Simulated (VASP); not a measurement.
A run of VASP 6.6.1 is set up as follows.

Contents of INCAR:

```
SYSTEM = BaZn2O3
ALGO = Normal
EDIFF = 1E-6
ENCUT = 520
GGA = PE
ISIF = 2
ISMEAR = 0
LASPH = .True.
LCHARG = .False.
LREAL = .False.
LWAVE = .False.
NBANDS = 35
NELM = 60
PREC = Accurate
SIGMA = 0.1
```

Contents of KPOINTS:

```
k-points
0
Gamma
  3 3 6
  0 0 0
```

File POSCAR:

```
BaZn2O3
1.0
    5.7890580600      0.0000000000      0.0000000000
   -2.8945290300      5.0134713400      0.0000000000
    0.0000000000      0.0000000000      3.1946554300
Ba Zn O
1 2 3
Direct
    0.0000000000      0.0000000000      0.0000000000
    0.3333333300      0.6666666700      0.0000000000
    0.6666666700      0.3333333300      0.0000000000
    0.5000000000      0.0000000000      0.5000000000
    0.0000000000      0.5000000000      0.5000000000
    0.5000000000      0.5000000000      0.5000000000
```

Potentials or basis: VASP PAW PBE potentials, release 64 (Ba_sv, Zn, O).

Command:

```sh
$ cat potpaw_PBE.64/Ba_sv/POTCAR potpaw_PBE.64/Zn/POTCAR potpaw_PBE.64/O/POTCAR > POTCAR
$ mpirun -np 1 vasp_std > vasp.out
```

(1) Estimate the band gap on the k mesh.

(2) What does it give for the pressure?

Results:

(1) none (metal or under the smearing width).

(2) -12.5 GPa.

Caveat: the k mesh is coarse (spacing up to 0.42 Å⁻¹), so the values aren't converged.

Cost: the PBE single point behind this (6 atoms in its input) took 29 s on one MPI rank of AMD EPYC 9R45 (Zen 5). The host was shared, so the time is rough.
